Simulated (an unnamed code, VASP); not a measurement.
# ZrO2 in two plane-wave programs

Wanted: the spread between two codes on one cell, functional and k mesh. The cell is taken from a series of runs on this material, whose earlier steps may have relaxed, scaled, displaced or heated it; both programs get it as it stands.

Main program and level: unnamed code; plane waves, with VASP 6.6.1 beside it; HSE06.

### 1. The starting structure

It takes space group Fm-3m (No. 225, cubic). The conventional cell has a = 5.098 Å, b = 5.098 Å, c = 5.098 Å, α = 90.00°, β = 90.00°, γ = 90.00°. Nearest to Zr lie 8 O at 2.21 Å. Nearest to O lie 4 Zr at 2.21 Å. Farther neighbours and most contacts between anions are not listed.

As a file:

```cif
data_structure
_symmetry_space_group_name_H-M 'Fm-3m'
_symmetry_Int_Tables_number 225
_cell_length_a 5.0977
_cell_length_b 5.0977
_cell_length_c 5.0977
_cell_angle_alpha 90.000
_cell_angle_beta 90.000
_cell_angle_gamma 90.000
_cell_volume 132.48
loop_
_atom_site_label
_atom_site_type_symbol
_atom_site_symmetry_multiplicity
_atom_site_Wyckoff_symbol
_atom_site_fract_x
_atom_site_fract_y
_atom_site_fract_z
_atom_site_occupancy
Zr1 Zr 4 a 0.00000 0.00000 0.00000 1
O1 O 8 c 0.25000 0.75000 0.75000 1
```

### 2. VASP: single point, HSE06

With cell and atoms fixed, the geometry can't cause a difference; cores, projectors, grids and the points listed under the comparison can.

Lines of VASP's logs that name or quote its potential files are left out.

The run reads the wave functions of an earlier VASP run, which isn't shown here.

Input file INCAR:

```
SYSTEM = ZrO2
PREC = Accurate
ENCUT = 520
EDIFF = 1E-06
NELM = 100
ISMEAR = -1
SIGMA = 0.02
LREAL = .FALSE.
ALGO = Normal
LHFCALC = .TRUE.
AEXX = 0.25
GGA = PE
HFSCREEN = 0.208
LASPH = .TRUE.
NBANDS = 18
PRECFOCK = Fast
LORBIT = 11
LWAVE = .FALSE.
LCHARG = .FALSE.
KPAR = 8
ISIF = 2
```

Input file POSCAR:

```
ZrO2
1.0
    0.0000000000      2.5488735174      2.5488735174
    2.5488735174      0.0000000000      2.5488735174
    2.5488735174      2.5488735174      0.0000000000
Zr O
1 2
Direct
    0.0000000000      0.0000000000      0.0000000000
    0.2500000000      0.2500000000      0.2500000000
    0.7500000000      0.7500000000      0.7500000000
```

Input file KPOINTS:

```
Automatic mesh
0
Gamma
6 6 6
0 0 0
```

Potentials, in the order of the species: Zr_sv and O (PBE family, release 64).

Started as:

```bash
mpirun -np 8 vasp_std
```

Numbers of over 12 decimals in the logs are rounded to 6 here.

Log:

```text
[banner, memory and clock lines left out]
running    8 mpi-ranks, on    1 nodes
 distrk:  each k-point on    1 cores,    8 groups
 distr:  one band on    1 cores,    1 groups

 POSCAR found type information on POSCAR ZrO
 POSCAR found :  2 types and       3 ions
|                                                                             |
|           W    W    AA    RRRRR   N    N  II  N    N   GGGG   !!!           |
|           W    W   A  A   R    R  NN   N  II  NN   N  G    G  !!!           |
|           W    W  A    A  R    R  N N  N  II  N N  N  G       !!!           |
|           W WW W  AAAAAA  RRRRR   N  N N  II  N  N N  G  GGG   !            |
|           WW  WW  A    A  R   R   N   NN  II  N   NN  G    G                |
|           W    W  A    A  R    R  N    N  II  N    N   GGGG   !!!           |
|                                                                             |
|     For optimal performance we recommend to set                             |
|       NCORE = 2 up to number-of-cores-per-socket                            |
|     NCORE specifies how many cores store one orbital (NPAR=cpu/NCORE).      |
|     This setting can greatly improve the performance of VASP for DFT.       |
|     The default, NCORE=1 might be grossly inefficient on modern             |
|     multi-core architectures or massively parallel machines. Do your        |
|     Unfortunately you need to use the default for GW and RPA                |
|     calculations (for HF NCORE is supported but not extensively tested      |
|     yet).                                                                   |
|                                                                             |

 LDA part: xc-table for (Slater+PW92), standard interpolation
 found WAVECAR, reading the header
 POSCAR, INCAR and KPOINTS ok, starting setup
 FFT: planning ... GRIDC
 FFT: planning ... GRID_SOFT
 FFT: planning ... GRID
 reading WAVECAR
 the WAVECAR file was read successfully
 initial charge from wavefunction
 entering main loop
       N       E                     dE             d eps       ncg     rms          rms(c)
DAV:   1    -0.345942015018E+02   -0.34594E+02   -0.89737E-01   586   0.795E+00    0.293E+00
DAV:   2    -0.345714791797E+02    0.22722E-01   -0.74266E-02   638   0.279E+00    0.142E+00
DAV:   3    -0.345687766209E+02    0.27026E-02   -0.15750E-02   664   0.104E+00    0.716E-01
DAV:   4    -0.345675637665E+02    0.12129E-02   -0.18381E-03   742   0.359E-01    0.381E-01
DAV:   5    -0.345672340234E+02    0.32974E-03   -0.81765E-04   610   0.218E-01    0.194E-01
DAV:   6    -0.345671650530E+02    0.68970E-04   -0.70739E-05   648   0.813E-02    0.958E-02
DAV:   7    -0.345671422282E+02    0.22825E-04   -0.21362E-05   676   0.404E-02    0.491E-02
DAV:   8    -0.345671382610E+02    0.39672E-05   -0.50971E-06   682   0.214E-02    0.273E-02
DAV:   9    -0.345671375679E+02    0.69308E-06   -0.14094E-06   354   0.130E-02
   1 F= -.34567138E+02 E0= -.34567138E+02  d E =-.284817E-13
```

OUTCAR, selected parts (step 2):

```text
ion  position               nearest neighbor table
   1  0.000  0.000  0.000-   3 2.21   3 2.21   3 2.21   2 2.21   2 2.21   2 2.21   3 2.21   2 2.21

  LATTYP: Found a face centered cubic cell.
 ALAT       =     5.0977470348

 Subroutine GETGRP returns: Found 48 space group operations
 (whereof 48 operations were pure point group operations)

The static configuration has the point symmetry O_h .

 Found     16 irreducible k-points:

   k-points           NKPTS =     16   k-points in BZ     NKDIM =    216   number of bands    NBANDS=     18

   dimension x,y,z NGX =    28 NGY =   28 NGZ =   28
   dimension x,y,z NGXF=    56 NGYF=   56 NGZF=   56

   ENCUT  =  520.0 eV  38.22 Ry    6.18 a.u.   6.70  6.70  6.70*2*pi/ulx,y,z

   NELECT =      24.0000    total number of electrons

 k-points in reciprocal lattice and weights: Automatic mesh
   0.00000000  0.00000000  0.00000000       0.005
   0.16666667  0.00000000  0.00000000       0.037
   0.33333333  0.00000000  0.00000000       0.037
   0.50000000  0.00000000  0.00000000       0.019
   0.16666667  0.16666667  0.00000000       0.028
   0.33333333  0.16666667  0.00000000       0.111
   0.50000000  0.16666667  0.00000000       0.111
  -0.33333333  0.16666667  0.00000000       0.111
  -0.16666667  0.16666667  0.00000000       0.056
[...]
-0.33333333  0.33333333  0.16666667       0.111
  -0.33333333  0.50000000  0.16666667       0.056

  exchange ACFDT corr.  =         0.00000000  see jH, gK, PRB 81, 115126

 average (electrostatic) potential at core
       1 -71.2521       2 -60.2497       3 -60.2497

 E-fermi :   6.7199

 k-point     1 :       0.0000    0.0000    0.0000
  band No.  band energies     occupation
    ...
      8       0.5510      2.00000
      9       0.5510      2.00000
     10       5.5916      2.00000
     11       5.5916      2.00000
     12       5.5916      2.00000
     13      11.1311      0.00000
     14      11.1311      0.00000
     15      14.2504      0.00000
     16      17.4338      0.00000
     17      17.4338      0.00000
    ...

 k-point     2 :       0.1667    0.0000    0.0000
  band No.  band energies     occupation
    ...
      8       0.8305      2.00000
      9       1.3137      2.00000
     10       4.9536      2.00000
     11       5.1532      2.00000
     12       5.1532      2.00000
     13      11.5738      0.00000
     14      11.5738      0.00000
     15      14.8860      0.00000
     16      16.6593      0.00000
     17      17.0139      0.00000
    ...

 k-point     3 :       0.3333    0.0000    0.0000
  band No.  band energies     occupation
    ...
      8       1.4032      2.00000
      9       2.7731      2.00000
     10       3.9185      2.00000
     11       4.5454      2.00000
     12       4.5455      2.00000
     13      11.9226      0.00000
     14      11.9226      0.00000
     15      14.0592      0.00000
     16      16.5195      0.00000
     17      16.5195      0.00000
    ...

  Total       -0.7756290     -0.7756290     -0.7756290     -0.0000000      0.0000000      0.0000000
  in kB      -37.5223271    -37.5223271    -37.5223271     -0.0000000      0.0000000      0.0000000
  external PRESSURE =     -37.5223271 kB  Pullay stress =       0.0000000 kB

  energy-cutoff  :      520.00
  volume of cell :       33.12
      direct lattice vectors                 reciprocal lattice vectors
     0.000000000  2.548873517  2.548873517    -0.196165089  0.196165089  0.196165089
     2.548873517  0.000000000  2.548873517     0.196165089 -0.196165089  0.196165089
     2.548873517  2.548873517  0.000000000     0.196165089  0.196165089 -0.196165089

 POSITION                                       TOTAL-FORCE (eV/Angst)
 -----------------------------------------------------------------------------------
      0.00000      0.00000      0.00000         0.000000     -0.000000      0.000000
      1.27444      1.27444      1.27444         0.000000     -0.000000     -0.000000
      3.82331      3.82331      3.82331        -0.000000      0.000000      0.000000
 -----------------------------------------------------------------------------------
    total drift:                                0.000000      0.000001      0.000000

  FREE ENERGIE OF THE ION-ELECTRON SYSTEM (eV)
  ---------------------------------------------------
  free  energy   TOTEN  =       -34.5671375679 eV

  energy  without entropy=      -34.5671375679  energy(sigma->0) =      -34.56713757

 total charge
# of ion       s       p       d       tot
------------------------------------------
    1        2.164   6.054   1.192   9.410
    2        1.567   3.573   0.000   5.140
    3        1.567   3.573   0.000   5.140
--------------------------------------------------
tot          5.298  13.200   1.192  19.690

[... 3 further parts left out ...]
```

The PAW data sets were made with PBE, which is usual practice but a small mismatch for other functionals.

(Continued in part 2 of 2.)

[Lines on the potential files, build, host, timing and source positions are cut from VASP's logs without a mark.]

[Logs are printed without paths, hosts, clocks, repeated set-up lines and the standing remarks that a program may print on its own settings, such as how far it seeks lower states.]

[Hosts, paths, dates, database ids (printed as entryN), source tags and the programs' standing remarks are cut or masked in the printed files.]

[VASP runs that did not converge can be left out without a line of their own.]
